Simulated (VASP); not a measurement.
**VASP inputs for HgTe (distorted rocksalt)**

INCAR

```
LASPH = .TRUE.
NSW = 0
PREC = Accurate
ISIF = 2
EDIFF = 1E-7
ISMEAR = -1
NBANDS = 16
GGA = CA
ENCUT = 520
LREAL = .FALSE.
LCHARG = .FALSE.
IBRION = -1
LWAVE = .FALSE.
SIGMA = 0.02
NELM = 120
```

KPOINTS

```
KPOINTS created by Atomic Simulation Environment
0
Gamma
6 6 6
0 0 0
```

POSCAR

```
Hg Te
 1.0000000000000000
     0.0178000000000000    3.0177999999999998    3.0821000000000001
     3.0781999999999998    0.0287000000000000    3.0712000000000002
     3.0560000000000000    2.9847999999999999    0.0509000000000000
 Hg  Te
   1   1
Cartesian
  2.8318812600000003  2.7923731199999997  0.1728269100000000
  2.9584340000000000  3.1339479100000003  3.0958430000000003
```

VASP ran with the recommended LDA PAW datasets (18 valence electrons in the cell).

Question: Predict the results.

Answer: gap between bands v and c on the k mesh -2.23 eV (bands overlap: a metal); least direct gap on the k mesh 0.26 eV; pressure -0.6 GPa; largest force 1.15 eV/Å.

Cost: the LDA single point behind this (2 atoms in its input) needed 67 s of wall time on one MPI rank of Intel Xeon Platinum 8488C. Launch command: `mpirun -np 1 vasp_std`. The host was shared with other jobs, which can slow a run.
